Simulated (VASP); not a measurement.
# LuHf3 (Pm-3m) in VASP: a series of runs

Runs on LuHf3. Level: PBEsol. Tasks: single point, relaxation of volume and atoms at fixed shape.

All numbers are computed with VASP 6.6.1; they aren't measurements. Logs are shortened: lines on timing, memory, paths and dates and some standing lists are left out, and cuts for length are marked.

### 1 The cell of the first run

The structure is cubic, space group Pm-3m (No. 221). Conventional cell: a = 4.484 Å, b = 4.484 Å, c = 4.484 Å, α = 90.00°, β = 90.00°, γ = 90.00°. Lu (site symmetry m-3m) has 12 Hf at 3.17 Å within 4.2 Å. Hf (site symmetry 4/mmm) has 4 Lu at 3.17 Å and 8 Hf at 3.17 Å within 4.2 Å.

### 2 Single point, PBEsol

INCAR reads:

```
SYSTEM = LuHf3
ALGO = Normal ; EDIFF = 1E-6
ENCUT = 520 ; GGA = PS
ISIF = 2 ; ISMEAR = 1
LASPH = .True. ; LCHARG = .False.
LREAL = .False. ; LWAVE = .False.
NBANDS = 36 ; NELM = 80
PREC = Accurate ; SIGMA = 0.1
```

KPOINTS reads:

```
k-points
0
Gamma
  5 5 5
  0 0 0
```

POSCAR reads:

```
LuHf3
1.0
    4.4837808608      0.0000000000      0.0000000000
    0.0000000000      4.4837808608      0.0000000000
    0.0000000000      0.0000000000      4.4837808608
Lu Hf
1 3
Direct
    0.0000000000      0.0000000000      0.0000000000
    0.0000000000      0.5000000000      0.5000000000
    0.5000000000      0.0000000000      0.5000000000
    0.5000000000      0.5000000000      0.0000000000
```

Potentials or basis: VASP PAW PBE potentials, release 64 (Lu, Hf_pv).

Command:

```
> cat potpaw_PBE.64/Lu/POTCAR potpaw_PBE.64/Hf_pv/POTCAR > POTCAR
> mpirun -np 1 vasp_std > vasp.out
```

OUTCAR:

```text
SYSTEM = LuHf3
   EDIFF = 1E-6
   ENCUT = 520
   GGA = PS
   ISIF = 2
   ISMEAR = 1
   LASPH = .True.
   LREAL = .False.
   NELM = 80
   PREC = Accurate

 ion  position               nearest neighbor table
   1  0.000  0.000  0.000-   2 3.17   3 3.17   4 3.17   2 3.17   3 3.17   2 3.17   4 3.17   2 3.17
                             3 3.17   4 3.17   3 3.17   4 3.17
   2  0.000  0.500  0.500-   1 3.17   3 3.17   4 3.17   1 3.17   4 3.17   1 3.17   3 3.17   1 3.17
                             3 3.17   4 3.17   4 3.17   3 3.17
   3  0.500  0.000  0.500-   1 3.17   2 3.17   4 3.17   1 3.17   4 3.17   2 3.17   4 3.17   4 3.17
                             1 3.17   2 3.17   1 3.17   2 3.17
   4  0.500  0.500  0.000-   1 3.17   2 3.17   3 3.17   2 3.17   3 3.17   1 3.17   3 3.17   3 3.17
                             1 3.17   2 3.17   2 3.17   1 3.17

  LATTYP: Found a simple cubic cell.
 ALAT       =     4.4837808608

  Lattice vectors:

 A1 = (   4.4837808608,   0.0000000000,   0.0000000000)
 A2 = (   0.0000000000,   4.4837808608,   0.0000000000)
 A3 = (   0.0000000000,   0.0000000000,   4.4837808608)

Analysis of symmetry for initial positions (statically):
=====================================================================
 Subroutine PRICEL returns:
 Original cell was already a primitive cell.

 Routine SETGRP: Setting up the symmetry group for a
 simple cubic supercell.

 Subroutine GETGRP returns: Found 48 space group operations
 (whereof 48 operations were pure point group operations)
 out of a pool of 48 trial point group operations.

The static configuration has the point symmetry O_h .

Analysis of symmetry for dynamics (positions and initial velocities):
=====================================================================
 Subroutine PRICEL returns:
 Original cell was already a primitive cell.

 Routine SETGRP: Setting up the symmetry group for a
 simple cubic supercell.

 Subroutine GETGRP returns: Found 48 space group operations
 (whereof 48 operations were pure point group operations)
 out of a pool of 48 trial point group operations.

The dynamic configuration has the point symmetry O_h .

 Subroutine INISYM returns: Found 48 space group operations
 (whereof 48 operations are pure point group operations),
 and found     1 'primitive' translations

----------------------------------------------------------------------------------------
[... 81 lines left out ...]
   NELM   =     80;   NELMIN=  2; NELMDL= -5     # of ELM steps
   EDIFF  = 0.1E-05   stopping-criterion for ELM
   LREAL  =      F    real-space projection
   EDIFFG = 0.1E-04   stopping-criterion for IOM
   NSW    =      0    number of steps for IOM
   IBRION =     -1    ionic relax: 0-MD 1-quasi-New 2-CG
   NFREE  =      0    steps in history (QN), initial steepest desc. (CG)
   ISIF   =      2    stress and relaxation
   ISYM   =      2    0-nonsym 1-usesym 2-fastsym
   POTIM  = 0.5000    time-step for ionic-motion
   TEBEG  =    0.0;   TEEND  =   0.0 temperature during run
   PSTRESS=    0.0 pullay stress
   NELECT =      55.0000    total number of electrons
   NUPDOWN=      -1.0000    fix difference up-down
   EMIN   =  10.00;   EMAX   =-10.00  energy-range for DOS
   EFERMI =   0.00;   METHOD = LEGACY
   ISMEAR =     1;   SIGMA  =   0.10  broadening in eV -4-tet -1-fermi 0-gaus
   EFERMI_NEDOS =   21; number of points for ismear=-14 and -15
   IALGO  =     38    algorithm
   IMIX   =      4    mixing-type and parameters
     AMIX     =   0.40;   BMIX     =  1.00
     AMIX_MAG =   1.60;   BMIX_MAG =  1.00
  volume/ion in A,a.u.               =      22.54       152.08
  Fermi-wavevector in a.u.,A,eV,Ry     =   1.388517  2.623918 26.231771  1.927981
  Thomas-Fermi vector in A             =   2.512636
   LORBIT       =      0    0 simple, 1 ext, 2 COOP (PROOUT), +10 PAW based schemes
   GGA     = PS    functional components
   LHFCALC =     F    Hartree Fock is set to
   AEXX    =    0.0000 exact exchange contribution
   IVDW    =     0    specifies the selected vdW correction
   LEPSILON=     F    determine dielectric tensor
   LRPA    =     F    only Hartree local field effects (RPA)
 non-spin polarized calculation
 Methfessel and Paxton  Order N= 1 SIGMA  =   0.10
  energy-cutoff  :      520.00
  volume of cell :       90.14
 maximum number of plane-waves:      2469
 NGX is ok and might be reduce to    36
   NGX = 17   NGY = 17   NGZ = 17

 number of electron      54.9999981 magnetization

 Free energy of the ion-electron system (eV)
  ---------------------------------------------------
  ext. energy  EPLUGINS =         0.00000000
  ---------------------------------------------------
  free energy    TOTEN  =       -35.90997121 eV

  energy without entropy =      -35.89774754  energy(sigma->0) =      -35.90589665

 E-fermi :   4.2211     XC(G=0): -11.5427

 val. band max:        4.2205624140   @ k =   0.4000   0.4000   0.2000
 cond. band min:       4.2297479686   @ k =   0.4000   0.2000   0.0000
 fundamental gap:      0.0091855546
 Fermi energy:         4.2211496862

 k-point     1 :       0.0000    0.0000    0.0000
  band No.  band energies     occupation
      1     -51.2742      2.00000
      2     -26.4370      2.00000
      3     -26.4370      2.00000
      4     -26.4370      2.00000
      5     -26.1079      2.00000
      6     -26.1079      2.00000
[... 379 lines left out ...]
     35       6.1024     -0.00000
     36       6.1024     -0.00000

------------------------ aborting loop because EDIFF is reached ----------------------------------------

  FORCE on cell =-STRESS in cart. coord.  units (eV):
  Direction    XX          YY          ZZ          XY          YZ          ZX
  --------------------------------------------------------------------------------------
  -------------------------------------------------------------------------------------
  Total       -0.1089016     -0.1089016     -0.1089016      0.0000000      0.0000000     -0.0000000
  in kB       -1.9355827     -1.9355827     -1.9355827      0.0000000      0.0000000     -0.0000000
  external PRESSURE =      -1.9355827 kB  Pullay stress =       0.0000000 kB

 VOLUME and BASIS-vectors are now :
 -----------------------------------------------------------------------------
  energy-cutoff  :      520.00
  volume of cell :       90.14
      direct lattice vectors                 reciprocal lattice vectors
     4.483780861  0.000000000  0.000000000     0.223026065  0.000000000  0.000000000
     0.000000000  4.483780861  0.000000000     0.000000000  0.223026065  0.000000000
     0.000000000  0.000000000  4.483780861     0.000000000  0.000000000  0.223026065

 POSITION                                       TOTAL-FORCE (eV/Angst)
 -----------------------------------------------------------------------------------
      0.00000      0.00000      0.00000         0.000000      0.000000      0.000000
      0.00000      2.24189      2.24189         0.000000      0.000000      0.000000
      2.24189      0.00000      2.24189         0.000000      0.000000      0.000000
      2.24189      2.24189      0.00000         0.000000      0.000000      0.000000
 -----------------------------------------------------------------------------------
    total drift:                               -0.000000      0.000000      0.000000

  FREE ENERGIE OF THE ION-ELECTRON SYSTEM (eV)
  ---------------------------------------------------
  free  energy   TOTEN  =       -35.9099712064 eV

  energy  without entropy=      -35.8977475407  energy(sigma->0) =      -35.90589665
```

stdout:

```text
POSCAR found type information on POSCAR LuHf
 POSCAR found :  2 types and       4 ions
 scaLAPACK will be used
 -----------------------------------------------------------------------------
|                                                                             |
|                                                                             |
|     You enforced a specific xc type in the INCAR file but a different       |
|     I HOPE YOU KNOW WHAT YOU ARE DOING!                                     |
|                                                                             |
 -----------------------------------------------------------------------------

 LDA part: xc-table for (Slater+PW92), standard interpolation
 POSCAR, INCAR and KPOINTS ok, starting setup
 FFT: planning ... GRIDC
 FFT: planning ... GRID_SOFT
 FFT: planning ... GRID
 WAVECAR not read
 entering main loop
```

Wall time 23 s (1 thread of AMD EPYC 9R45 (Zen 5), shared host); peak memory 0.19 GiB.

Results:

- Free energy: -35.9100 eV
- Pressure: -0.2 GPa
- Band gap on the k mesh: zero (an odd number of electrons rules out a gap without spin polarisation)

Caveat: the PAW data sets were made with another functional, which shifts forces and pressure a little; spin-orbit coupling is left out, which moves the levels of the heavy elements.

### 3 Relaxation of volume and atoms at fixed shape, PBEsol

This run uses another cell than the first one, of 23.98 Å³/atom.

INCAR reads:

```
ALGO = Normal ; EDIFF = 1E-6
EDIFFG = -0.03 ; ENCUT = 600
GGA = PS ; IBRION = 2
ISIF = 8 ; ISMEAR = 1
LASPH = True ; LCHARG = False
LREAL = False ; LWAVE = False
NELM = 80 ; NSW = 80
PREC = Accurate ; SIGMA = 0.1
```

KPOINTS reads:

```
k-points
0
Gamma
  5 5 5
```

POSCAR reads:

```
LuHf3
1.0
    4.5775000000      0.0000000000      0.0000000000
    0.0000000000      4.5775000000      0.0000000000
    0.0000000000      0.0000000000      4.5775000000
Lu Hf
1 3
Direct
    0.0000000000      0.0000000000      0.0000000000
    0.0000000000      0.5000000000      0.5000000000
    0.5000000000      0.0000000000      0.5000000000
    0.5000000000      0.5000000000      0.0000000000
```

Potentials or basis: VASP PAW PBE potentials, release 64 (Lu, Hf_pv).

Command:

```
> cat potpaw_PBE.64/Lu/POTCAR potpaw_PBE.64/Hf_pv/POTCAR > POTCAR
> mpirun -np 1 vasp_std > vasp.out
```

It took 2.4 min on 1 thread of AMD EPYC 9R45 (Zen 5), shared host; peak memory 0.25 GiB.

It converged, with:

```yaml
Free_energy: -35.9123 eV
Relaxed_volume: 22.50 Å³/atom
Relaxed_cell: a = 4.481 Å, b = 4.481 Å, c = 4.481 Å, α = 90.00°, β = 90.00°, γ = 90.00°
Space_group_after_relaxing_to_0.1_Å: Pm-3m (No. 221)
Energy_gained_by_relaxing: 24.5 meV/atom
Ionic_steps: 3
Pressure_after_relaxing: -0.1 GPa
Band_gap_on_the_k_mesh: zero (an odd number of electrons rules out a gap without spin polarisation)
```

The path:
```csv
step,energy change (eV),largest force (eV/Å),pressure (GPa),volume (Å³)
1,0.0000,0.0000,-5.07,95.91
2,-0.0412,0.0000,4.58,85.77
3,-0.0979,0.0000,-0.05,89.98
```

Final structure:
```yaml
crystal:
  lattice:
    - [4.48111, 0.00000, 0.00000]
    - [0.00000, 4.48111, 0.00000]
    - [0.00000, 0.00000, 4.48111]
  atoms:
    - { symbol: Lu, position: [0.00000, 0.00000, 0.00000] }
    - { symbol: Hf, position: [0.00000, 0.50000, 0.50000] }
    - { symbol: Hf, position: [0.50000, 0.00000, 0.50000] }
    - { symbol: Hf, position: [0.50000, 0.50000, 0.00000] }
```

Levels at points of the mesh, in eV from the Fermi level:
```tsv
k point	band 23	band 24	band 25	band 26	band 27	band 28	band 29	band 30	band 31	band 32
(0.00, 0.00, 0.00)	-3.15	-3.15	-2.00	-2.00	-2.00	1.61	1.61	1.61	2.70	2.70
```

Caveat: the PAW data sets were made with another functional, which shifts forces and pressure a little; spin-orbit coupling is left out, which moves the levels of the heavy elements.
